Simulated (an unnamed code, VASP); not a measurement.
## SrCl2 (1T-SrCl2 5 layers, AA) in two plane-wave programs

One calculation is typed for both programs; each brings its own data sets. How far apart do they land? Of the first pair: The structure shown is the start of the unnamed-code relaxation below; VASP solves that cell, so the two are compared at the walk's first step.

Calculated with the unnamed code; plane waves, with VASP 6.6.1 beside it; LDA.

## 1. Set-up

The cell holds 15 atoms: 10 Cl and 5 Sr. Cell: a = 4.008 Å, b = 4.008 Å, c = 90.554 Å, α = 90.0°, β = 90.0°, γ = 120.0°. Vacuum lies along c.

## 2. The unnamed code: relaxation, LDA

The unnamed code runs on its default PAW (the set named soft_2) files.

The two programs are compared at the cell with which this relaxation starts, whose forces are those of its first step.

The input, input.yaml:

```yaml
crystal:
  lattice:
    - [4.008065, 0.0, 0.0]
    - [-2.0040325, 3.47108611, 0.0]
    - [0.0, 0.0, 90.5542345512]
  atoms:
    - { symbol: Cl, position: [0.6666666667, 0.3333333333, 0.3357104187] }
    - { symbol: Sr, position: [0.0, 0.0, 0.3548748837] }
    - { symbol: Cl, position: [0.3333333333, 0.6666666667, 0.3740393487] }
    - { symbol: Cl, position: [0.6666666667, 0.3333333333, 0.4082729769] }
    - { symbol: Sr, position: [0.0, 0.0, 0.4274374419] }
    - { symbol: Cl, position: [0.3333333333, 0.6666666667, 0.4466019068] }
    - { symbol: Cl, position: [0.6666666667, 0.3333333333, 0.4808355351] }
    - { symbol: Sr, position: [0.0, 0.0, 0.5] }
    - { symbol: Cl, position: [0.3333333333, 0.6666666667, 0.5191644649] }
    - { symbol: Cl, position: [0.6666666667, 0.3333333333, 0.5533980932] }
    - { symbol: Sr, position: [0.0, 0.0, 0.5725625581] }
    - { symbol: Cl, position: [0.3333333333, 0.6666666667, 0.5917270231] }
    - { symbol: Cl, position: [0.6666666667, 0.3333333333, 0.6259606513] }
    - { symbol: Sr, position: [0.0, 0.0, 0.6451251163] }
    - { symbol: Cl, position: [0.3333333333, 0.6666666667, 0.6642895813] }
  periodic: [true, true, false]
kpoints:
  mp_grid: { grid: [12, 12, 1] }
hamiltonian:
  xc: lda
scf:
  occupations: { method: fermi_dirac, width: 0.05 }
  convergence: { dr2_threshold: 1.0e-09 }
relax:
  f_tol: 0.004
  max_steps: 90
  cell: {}
output:
  write_potential: true
  write_density: true
  volumetric_format: npy
```

Launch:

```
dft run input.yaml --threads 4 --pin off --max-ram 12288MiB --backend cpu --events-out ev --progress --plain --runs-dir out
```

Numbers of over 12 decimals in the logs are rounded to 6 here.

What it wrote:

```text
Warning: relax.cell: scf.convergence.dr2_threshold = 1e-9 eV is looser than the 9.49127304598e-11 eV advised for a relaxation that steers and ends on the stress (1e-10 eV for each atom of the cell: 15, times the square of relax.cell.stress_2d_tol = 0.05 N/m over 39.8 Å (the atoms' height at the walk's start and 5 Å past either face), 1.258e-2 GPa, over a crystal's default 0.05). What an SCF threshold leaves in a stress goes as its square root, and in the free energy as the threshold itself, and one threshold admits the most on a small cell: [figures from the program's tests cut] Set scf.convergence.dr2_threshold to 9.49127304598e-11 eV or tighter. [rest of the remark cut]
Engine: dft, aarch64-unknown-linux-gnu
Pseudopotentials: kind: paw
Pseudopotential: Cl, paw, valence charge 7, recommended cutoff 420 eV (normal), Cl.paw
Pseudopotential: Sr, paw, valence charge 10, recommended cutoff 420 eV (normal), Sr.paw
Functional definition: SPW92
  exchange = slater_x
  correlation = pw_c
Crystal: 15 atoms, lattice volume = 1259.821 Å³
Basis set: ecut = 420 eV, 24771 PW (Γ)
Bands: 75, of which v1, the nominal top of the filled ones, is band 60 counted from 1 (59 counted from 0)
Symmetry: 12 space group operations
Space group: P-3m1 (ITA 164), of the structure as read, at distance tolerance 1.1e-4 Å
k-points: 19 of 144
Non-local potential: Cl, projectors of the file, l = 0: 2, l = 1: 2, l = 2: 2
Non-local potential: Sr, projectors of the file, l = 0: 3, l = 1: 2, l = 2: 2
PAW form: soft (Blöchl's): semilocal exchange-correlation on the pseudo side does not see the compensation charge
PAW frozen core: Cl, regenerated for the run's functional, and the local potential with it (the file was generated under x = pbe(κ = 0.804, μ = 0.219515), c = pbe(β = 0.066725))
PAW frozen core: Sr, regenerated for the run's functional, and the local potential with it (the file was generated under x = pbe(κ = 0.804, μ = 0.219515), c = pbe(β = 0.066725))
PAW one-centre angular grid: Cl, 110 points (default); XC on 64 Gauss nodes
PAW one-centre angular grid: Sr, 110 points (default); XC on 64 Gauss nodes
Initial density: superposition of atomic densities (neutral atoms: chi_scale 0, normalization atom), corrected by the library's trained network
Initial wavefunctions: pseudopotential atomic-orbital guess
Functional: x = slater, c = lda
SCF iter   1: F=—  HF=-27697.177207 eV  |F-HF|=—  |Δ(HF+E_count)|=         —  Δρ=3.71e-3  dr2=2.22e-1  ethr=1.77e-3  ⟨swp⟩=24.2  Hψ=13428  notcnv=0  defer=36
preconditioner: auto → Resta (q_TF=auto, 1.844 Å⁻¹)  ε∞=1.7  [insulator: Δε(μ)=4.710 eV  Ē_g=13.134 eV  σ=0.050 eV  W_gap=1.00  n_scr=118 (ndim 8)  ℏωp=11.0 eV  f_vac=0.638  D(μ)=0.00/eV (n_scr^D=0)  ε∞_Penn≈1.7  vacuum switching on, ρ_ref=1.3e-2 e/Å³]
SCF iter   2: F=—  HF=-27697.124040 eV  |F-HF|=—  |Δ(HF+E_count)|=   5.32e-2  Δρ=1.69e-3  dr2=2.18e-2  ethr=1.85e-4  ⟨swp⟩=4.6  Hψ=3617  notcnv=0  defer=155
SCF iter   3: F=—  HF=-27697.119874 eV  |F-HF|=—  |Δ(HF+E_count)|=   4.17e-3  Δρ=7.54e-4  dr2=4.60e-3  ethr=1.82e-5  ⟨swp⟩=2.7  Hψ=2400  notcnv=0  defer=155
SCF iter   4: F=—  HF=-27697.119190 eV  |F-HF|=—  |Δ(HF+E_count)|=   6.84e-4  Δρ=7.09e-5  dr2=1.09e-4  ethr=3.83e-6  ⟨swp⟩=2.6  Hψ=2249  notcnv=0  defer=155
SCF iter   5: F=—  HF=-27697.119177 eV  |F-HF|=—  |Δ(HF+E_count)|=   1.32e-5  Δρ=2.58e-5  dr2=1.13e-5  ethr=9.07e-8  ⟨swp⟩=3.1  Hψ=2884  notcnv=0  defer=155
SCF iter   6: F=—  HF=-27697.119182 eV  |F-HF|=—  |Δ(HF+E_count)|=   5.06e-6  Δρ=1.16e-5  dr2=1.83e-6  ethr=9.40e-9  ⟨swp⟩=2.5  Hψ=2550  notcnv=0  defer=155
SCF iter   7: F=—  HF=-27697.119041 eV  |F-HF|=—  |Δ(HF+E_count)|=   1.41e-4  Δρ=3.10e-6  dr2=1.21e-7  ethr=1.52e-9  ⟨swp⟩=3.1  Hψ=2581  notcnv=0  defer=155
SCF iter   8: F=—  HF=-27697.119041 eV  |F-HF|=—  |Δ(HF+E_count)|=   3.69e-8  Δρ=7.55e-7  dr2=8.26e-9  ethr=1.01e-10  ⟨swp⟩=3.1  Hψ=2807  notcnv=0  defer=155
SCF iter   9: F=-27697.119041 eV  HF=-27697.119041 eV  |F-HF|=1.53e-9  |Δ(HF+E_count)|=  7.09e-10  Δρ=2.70e-7  dr2=8.24e-10  ethr=1.00e-12  ⟨swp⟩=12.4  Hψ=12403  notcnv=0
SCF 1 converged in 9 iterations: F = -27697.119041 eV  dr2 = 8.24e-10
  greatest PAW one-centre occupation: 0.987 electrons in one spin orbital (limit 2), on the Sr atom at site 13 (counted from 0), in its partial waves of l = 0
[...]
SCF converged after 6 iterations
Free energy (F): -27698.685141 eV
Harris-Foulkes:  -27698.685141 eV  (|F-HF|=1.63e-9)
Internal energy: -27698.685141 eV  (E = F + TS)
E sigma→0 (E₀):  -27698.685141 eV
Fermi energy:    -5.225008 eV
--- Per-component energies (eV) ---
  E_band       = -2009.204234
  E_kinetic    = 2846.653709
  E_local      = -1111874.855202  (includes V_loc(G=0)·N_el)
  E_nonlocal   = 1333.700295
  E_hartree    = 553957.106706
  E_xc         = -1921.416425
  E_vxc        = -2029.276983  (∫ρ·V_xc dr)
  E_paw        = -19238.508313  (= ΣΔE_a)
  E_vpaw       = -199.636776  (= ΣTr[D̂ρ^β])
  E_aug_tail   = 0.000974  (compensation charges beyond the density's cutoff)
  E_ewald      = 547195.257520
  E_core_change = 3.375594  (= ΣΔE_core)
  E_smearing   = -0.000000  (= −TS)
  E_closure    = 0.000000  (closes the sum)
  Σ components = -27698.685141   (vs F -27698.685141, Δ=0.00e0)
--- Forces (eV/Å), atoms counted from 1 ---
  atom   1  Cl     0.00000000     0.00000000    -0.00014256
  atom   2  Sr     0.00000000     0.00000000     0.00022942
  atom   3  Cl     0.00000000    -0.00000000    -0.00004240
  atom   4  Cl     0.00000000     0.00000000     0.00064959
  atom   5  Sr    -0.00000000    -0.00000000    -0.00028443
  atom   6  Cl     0.00000000    -0.00000000    -0.00071601
  atom   7  Cl     0.00000000     0.00000000     0.00045044
  atom   8  Sr     0.00000000     0.00000000     0.00000000
  atom   9  Cl     0.00000000    -0.00000000    -0.00045044
  atom  10  Cl     0.00000000     0.00000000     0.00071601
  atom  11  Sr    -0.00000000     0.00000000     0.00028443
  atom  12  Cl     0.00000000    -0.00000000    -0.00064959
  atom  13  Cl     0.00000000     0.00000000     0.00004240
  atom  14  Sr     0.00000000    -0.00000000    -0.00022942
  atom  15  Cl     0.00000000    -0.00000000     0.00014256
  max |Σ_I F_I| component: 9.25e-18 eV/Å
--- 2D stress c σ (N/m, compression-positive) ---
       -0.007652       0.000000      -0.000000
        0.000000      -0.007652       0.000000
       -0.000000       0.000000      -0.000000
  P = ½ c Tr σ = -0.0077 N/m
--- Band table (eV; the first three rows and the last of 19) ---
  k-point 0: bands = [... 56 lower, -8.2114, -8.2084, -7.9524, -7.7723, -2.7715, -2.5809, -2.2760, -1.8919 (-1.8919°), ... 11 higher]
  k-point 1: bands = [... 56 lower, -8.2273, -8.0901, -7.9193, -7.7917, -2.5980, -2.4270, -2.1525, -1.8080 (-1.8080°), ... 11 higher]
  k-point 2: bands = [... 56 lower, -8.1438, -8.0175, -7.9302, -7.8665, -2.2333, -2.1310, -1.9756, -1.7948, ... 11 higher]
  k-point 18: bands = [... 56 lower, -8.3568, -8.3046, -8.2896, -8.2896, -1.9003, -1.7143, -1.4205, -1.1811, ... 11 higher]
  ° read free of the cell's end (the report's vacuum.weakly_bound_levels)
--- Relaxed structure (20 steps of the walk, 20 accepted, 2 SCFs on fresh bases) ---
  F+E_penalty+E_count = -27698.68514121 eV   max|allowed force component| = 7.160e-4 eV/Å   (the final SCF, on the basis selected at the relaxed cell)
  cell:  # Å, volume = 1462.2015 Å³
    - [4.318013, 0, 0]
    - [-2.159006, 3.739509, 0]
    - [0, 0, 90.5542345512]
  atoms:
    - { symbol: Cl, position: [0.666667, 0.333333, 0.365358] }
    - { symbol: Sr, position: [1.233875370472609e-17, 2.4677507409452176e-17, 0.380435] }
    - { symbol: Cl, position: [0.333333, 0.666667, 0.395554] }
    - { symbol: Cl, position: [0.666667, 0.333333, 0.425119] }
    - { symbol: Sr, position: [6.178943828671729e-18, 1.2357887657343454e-17, 0.440237] }
    - { symbol: Cl, position: [0.333333, 0.666667, 0.455354] }
    - { symbol: Cl, position: [0.666667, 0.333333, 0.484883] }
    - { symbol: Sr, position: [0, 0, 0.5] }
    - { symbol: Cl, position: [0.333333, 0.666667, 0.515117] }
    - { symbol: Cl, position: [0.666667, 0.333333, 0.544646] }
    - { symbol: Sr, position: [-6.178943828671728e-18, -1.2357887657343457e-17, 0.559763] }
    - { symbol: Cl, position: [0.333333, 0.666667, 0.574881] }
    - { symbol: Cl, position: [0.666667, 0.333333, 0.604446] }
    - { symbol: Sr, position: [-1.2338753704726088e-17, -2.4677507409452176e-17, 0.619565] }
    - { symbol: Cl, position: [0.333333, 0.666667, 0.634642] }
```

Wall time 13 min (4 threads of Arm Neoverse V1, shared host); peak memory 3.4 GiB.

In the SCF lines HF is the Harris–Foulkes energy and dr2 the Hartree energy of the density residual, in eV; the loop may stop once dr2 is under the threshold and the program's other checks hold. Hψ counts applications of the Hamiltonian.

[end of part 1 of 2]

[Lines on the potential files, build, host, timing and source positions are cut from VASP's logs without a mark.]

[Logs are printed without paths, hosts, clocks, repeated set-up lines and the standing remarks that a program may print on its own settings, such as how far it seeks lower states.]

[Hosts, paths, dates, database ids (printed as entryN), source tags and the programs' standing remarks are cut or masked in the printed files.]

[VASP runs that did not converge can be left out without a line of their own.]
